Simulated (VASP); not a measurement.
```yaml
crystal:
  lattice:
    - [0.00000, 2.29879, 2.33692]
    - [2.37258, 0.00000, 2.33692]
    - [2.37258, 2.29879, 0.00000]
  atoms:
    - { symbol: Zr, position: [0.00000, 0.00000, 0.00000] }
    - { symbol: C, position: [0.48029, 0.51971, 0.51971] }
```

The base run (VASP): PBE GGA, plane waves, VASP's PBE PAW potentials (set 64). Numerical set-up: 520 eV cut-off, 12×12×12 Γ-centred mesh, first-order Methfessel-Paxton smearing of 0.10 eV, potentials Zr_sv C.

One setting is varied; ΔE counts from the most expensive setting. The base run took about 30 core-seconds. Times come from single runs on busy shared machines, so they are rough: good to a factor of about 2.

Pressures at a finite cut-off, here 520 eV, hold a Pulay part, which wasn't tested here.

```csv
setting,cost over the base run,electronic steps,ΔE (meV/atom),pressure (GPa)
"KGAMMA = .FALSE., KSPACING = 0.6, KPOINTS file removed",about 1/6,13,14.2,6.90
"KGAMMA = .TRUE., KSPACING = 0.35, KPOINTS file removed",about 1/4,13,1.4,6.61
"KGAMMA = .TRUE., KSPACING = 0.3, KPOINTS file removed",about 1/3,13,1.0,6.61
"KGAMMA = .TRUE., KSPACING = 0.25, KPOINTS file removed",within a factor of 2,13,0.5,6.66
base run,reference,13,0.0,6.66
"KGAMMA = .TRUE., KSPACING = 0.2, KPOINTS file removed",within a factor of 2,13,0.0,6.66
```

Left out are runs that failed, have no time on record or changed the cell.

The compound is ZrC in the rock salt structure. The cell was not relaxed at this level, it is distorted from the ideal structure.
